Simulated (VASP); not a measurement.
VASP runs on Na3Bi (space group P6_3/mmc) share one base input (LDA (Ceperley-Alder, Perdew-Zunger), plane waves, VASP's LDA PAW potentials (set 64)) and change the settings named in each case.

POSCAR:
```
Na3Bi
1
    5.4200400000     0.0000000000     0.0000000000
   -2.7100200000     4.6938920000     0.0000000000
    0.0000000000     0.0000000000     9.6533600000
Na Bi
6 2
Direct
  0.3333330000   0.6666670000   0.9172900000
  0.6666670000   0.3333330000   0.0827100000
  0.6666670000   0.3333330000   0.4172900000
  0.3333330000   0.6666670000   0.5827100000
  0.0000000000   0.0000000000   0.2500000000
  0.0000000000   0.0000000000   0.7500000000
  0.6666670000   0.3333330000   0.7500000000
  0.3333330000   0.6666670000   0.2500000000
```

**KPOINTS**
```
Automatic mesh
0
Gamma
5 5 3
0 0 0
```

INCAR:
```
SYSTEM = Na3Bi
PREC = Accurate
ENCUT = 300
EDIFF = 1E-6
NELM = 100
ALGO = Normal
LREAL = .FALSE.
LASPH = .TRUE.
ISMEAR = -1
SIGMA = 0.05
LMAXMIX = 4
LWAVE = .FALSE.
LCHARG = .FALSE.
ISIF = 2
```

POTCAR, in this order: Na_pv Bi_d (LDA.64 set). Program: vasp_std.

```tsv
change	E (eV/atom)	P (GPa)	−TS (eV)
base run	-2.6425	-1.34	-0.0049
GGA = PS, POTCAR Na_pv Bi_d (PBE.64 set)	-2.5072	-0.19	-0.0049
GGA_COMPAT = .FALSE., LNONCOLLINEAR = .TRUE., LSORBIT = .TRUE., MAGMOM = 0.0 0.0 0.0 0.0 0.0 0.0 0.0 0.0 0.0 0.0 0.0 0.0 0.0 0.0 0.0 0.0 0.0 0.0 0.0 0.0 0.0 0.0 0.0 0.0, program vasp_ncl	-2.8406	-1.22	-0.0032
KPOINTS 4×4×2 Γ-centred mesh	-2.6372	-1.30	-0.0092
```
 Energies of different potentials or functionals have different zeros.

The structure comes from a computed database's Na3Bi entry (P6_3/mmc); how it stands against other phases isn't given here. The cell was not relaxed at this level.
